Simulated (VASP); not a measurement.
Given:

```xyz
12
Lattice="7.4946 0.0000 0.0000 0.0000 4.6093 0.0000 0.0000 0.0000 27.1710" Properties=species:S:1:pos:R:3 pbc="T T T"
Mg     0.0000     0.0000    18.2426
Mg     3.7473     2.3047    16.9120
Mg     0.0000     2.3047    14.2508
Mg     3.7473     0.0000    12.9202
Mg     7.4946     0.0000    10.2590
Mg     3.7473     2.3047     8.9284
Te     2.8180     0.0000    18.2426
Te     6.5653     2.3047    16.9120
Te     2.8180     2.3047    14.2508
Te     6.5653     0.0000    12.9202
Te     2.8180     0.0000    10.2590
Te     6.5653     2.3047     8.9284
```

Calculation: PBE GGA, VASP's PBE PAW potentials (set 64) (plane waves; VASP). Settings: PREC = Normal, EDIFF = 1E-5, 400 eV cut-off, 3×5×1 Γ-centred mesh, Gaussian smearing of 0.050 eV, potentials Mg Te.

The ions are relaxed. Predict the relaxed structure.

```xyz
12
Lattice="7.4946 0.0000 0.0000 0.0000 4.6093 0.0000 0.0000 0.0000 27.1710" Properties=species:S:1:pos:R:3 pbc="T T T"
Mg     0.3830     0.0000    17.5450
Mg     3.5897     2.3047    17.0473
Mg     7.3732     2.3047    14.1638
Mg     3.6259     0.0000    13.0073
Mg     7.3370     0.0000    10.1238
Mg     4.1303     2.3047     9.6260
Te     2.9047     0.0000    18.4654
Te     6.4858     2.3047    16.8612
Te     2.7068     2.3047    14.3214
Te     6.4541     0.0000    12.8497
Te     2.7385     0.0000    10.3098
Te     6.6520     2.3047     8.7057
```

How much energy does the relaxation gain?

The energy (σ→0) changes by -70.1 meV/atom, in 19 ionic steps.

The cell is a thin slab with vacuum, built from MgTe (wurtzite): (100) face.
